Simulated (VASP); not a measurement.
VASP runs on ZrC (rock salt) share one base input (PBE GGA, plane waves, VASP's PBE PAW potentials (set 64)) and change the settings named in each case.

File KPOINTS:
```
Automatic mesh
0
Gamma
11 11 11
0 0 0
```

### INCAR
```
SYSTEM = ZrC
PREC = Accurate; ENCUT = 700; LREAL = F
LASPH = T
EDIFF = 1E-7; NELM = 100; ALGO = Normal
LMAXMIX = 4
ISMEAR = 1; SIGMA = 0.1
GGA = PE
ISIF = 2
LWAVE = F; LCHARG = F
```

File POSCAR:
```
ZrC
1
    0.0000000000     2.3500000000     2.3500000000
    2.3500000000     0.0000000000     2.3500000000
    2.3500000000     2.3500000000     0.0000000000
Zr C
1 1
Direct
  0.0000000000   0.0000000000   0.0000000000
  0.5000000000   0.5000000000   0.5000000000
```

POTCAR, in this order: Zr_sv C (PBE.64 set). Program: vasp_std.

```json
[
 {"change": "base run", "electronic steps": "14"},
 {"change": "NBANDS = 9, NEDOS = 601", "electronic steps": "14"},
 {"change": "NBANDS = 10, NEDOS = 601", "electronic steps": "15"},
 {"change": "NBANDS = 12, NEDOS = 601", "electronic steps": "14"},
 {"change": "NBANDS = 16, NEDOS = 601", "electronic steps": "14"},
 {"change": "NBANDS = 24, NEDOS = 601", "electronic steps": "14"},
 {"change": "NBANDS = 40, NEDOS = 601", "electronic steps": "14"},
 {"change": "NBANDS = 72, NEDOS = 601", "electronic steps": "13"},
 {"change": "NBANDS = 136, NEDOS = 601", "electronic steps": "13"}
]
```

The compound is ZrC in the rock salt structure. The cell was not relaxed at this level.
